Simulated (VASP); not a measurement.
VASP runs on BN (hex) share one base input (PBEsol GGA, plane waves, VASP's PBE PAW potentials (set 64)) and change the settings named in each case.

POSCAR:
```
BN
1.0
  1.2520000000  -2.1685280000   0.0000000000
  1.2520000000   2.1685280000   0.0000000000
  0.0000000000   0.0000000000   6.6600000000
B N
2 2
Cart
  1.2520000000   0.7228441124   1.6650000000
  1.2520000000  -0.7228441124   4.9950000000
  1.2520000000  -0.7228441124   1.6650000000
  1.2520000000   0.7228441124   4.9950000000
```

INCAR:
```
GGA = PS   # PBEsol
ISIF = 2   # forces and stress, cell fixed
ALGO = Normal
ISMEAR = 0   # Gaussian
PREC = Accurate
EDIFF = 1E-7   # SCF stop (eV)
LREAL = .FALSE.   # projection in real space or not
NELM = 100   # most electronic steps
SIGMA = 0.05
ENCUT = 700   # plane-wave cut-off (eV)
LASPH = .TRUE.
LCHARG = .FALSE.
SYSTEM = BN
LWAVE = .FALSE.
```

### KPOINTS
```
Automatic mesh
0
Gamma
 8 8 3
0 0 0
```

POTCAR, in this order: B N (PBE.64 set). Program: vasp_std.

| change | electronic steps |
|---|---|
| base run | 14 |
| LOPTICS = .TRUE., NBANDS = 9, NEDOS = 601 | 14 |
| LOPTICS = .TRUE., NBANDS = 10, NEDOS = 601 | 14 |
| LOPTICS = .TRUE., NBANDS = 12, NEDOS = 601 | 14 |
| LOPTICS = .TRUE., NBANDS = 16, NEDOS = 601 | 13 |
| LOPTICS = .TRUE., NBANDS = 24, NEDOS = 601 | 14 |
| LOPTICS = .TRUE., NBANDS = 40, NEDOS = 601 | 14 |
| LOPTICS = .TRUE., NBANDS = 72, NEDOS = 601 | 14 |
| LOPTICS = .TRUE., NBANDS = 136, NEDOS = 601 | 14 |

The compound is BN in the hex structure. The cell was not relaxed at this level.
